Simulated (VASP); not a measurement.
A convergence study with VASP on Tl (hcp): a few settings are varied, all else stays as given below, so the limit is that of these other settings. The cell's lengths are 1 % over those of the tabulated start and one atom is moved, so it is off equilibrium.

```yaml
crystal:
  lattice:
    - [1.74730, -3.02641, 0.00000]
    - [1.74730, 3.02641, 0.00000]
    - [0.00000, 0.00000, 5.57520]
  atoms:
    - { symbol: Tl, position: [0.33333, 0.66667, 0.25000] }
    - { symbol: Tl, position: [0.68401, 0.35067, 0.75000] }
```

Method: PBE GGA, VASP's PBE PAW potentials (set 64) (plane waves; VASP). The last row used: 550 eV cut-off, 10×10×6 Γ-centred mesh, first-order Methfessel-Paxton smearing of 0.10 eV, potentials Tl_d.

```tsv
setting	E (eV/atom)	pressure (GPa)	largest force (eV/Å)	electronic steps
ALGO = Normal, EDIFF = 1E-2	-2.2176	4.39	0.019	7
ALGO = Normal, EDIFF = 1E-3	-2.2173	1.73	0.019	8
ALGO = Normal, EDIFF = 1E-4	-2.2174	1.76	0.019	9
ALGO = Normal, EDIFF = 1E-5	-2.2174	1.76	0.019	9
ALGO = Normal, EDIFF = 1E-6	-2.2174	1.78	0.019	11
ALGO = Normal, EDIFF = 1E-7	-2.2174	1.79	0.019	12
ALGO = Normal, EDIFF = 1E-8	-2.2174	1.78	0.019	14
ALGO = Normal, EDIFF = 1E-9	-2.2174	1.78	0.019	14
ALGO = Fast, EDIFF = 1E-2	-2.2177	4.80	0.017	7
ALGO = Fast, EDIFF = 1E-3	-2.2174	1.53	0.018	8
ALGO = Fast, EDIFF = 1E-4	-2.2174	1.87	0.019	9
ALGO = Fast, EDIFF = 1E-5	-2.2174	1.83	0.019	10
ALGO = Fast, EDIFF = 1E-6	-2.2174	1.77	0.019	11
ALGO = Fast, EDIFF = 1E-7	-2.2174	1.79	0.019	13
ALGO = Fast, EDIFF = 1E-8	-2.2174	1.78	0.019	17
ALGO = Fast, EDIFF = 1E-9	-2.2174	1.78	0.019	19
ALGO = All, EDIFF = 1E-2	-2.2171	1.79	0.018	8
ALGO = All, EDIFF = 1E-3	-2.2173	1.90	0.019	9
ALGO = All, EDIFF = 1E-4	-2.2174	1.76	0.019	10
ALGO = All, EDIFF = 1E-5	-2.2174	1.80	0.019	11
ALGO = All, EDIFF = 1E-6	-2.2174	1.79	0.019	13
ALGO = All, EDIFF = 1E-7	-2.2174	1.79	0.019	14
ALGO = All, EDIFF = 1E-8	-2.2174	1.79	0.019	15
ALGO = All, EDIFF = 1E-9	-2.2174	1.79	0.019	18
```

Left out are rungs that failed or repeat a setting and relaxations that didn't move; long series are thinned to 24 rows.

The compound is Tl in the hcp structure. The cell was not relaxed at this level, it is distorted from the ideal structure.
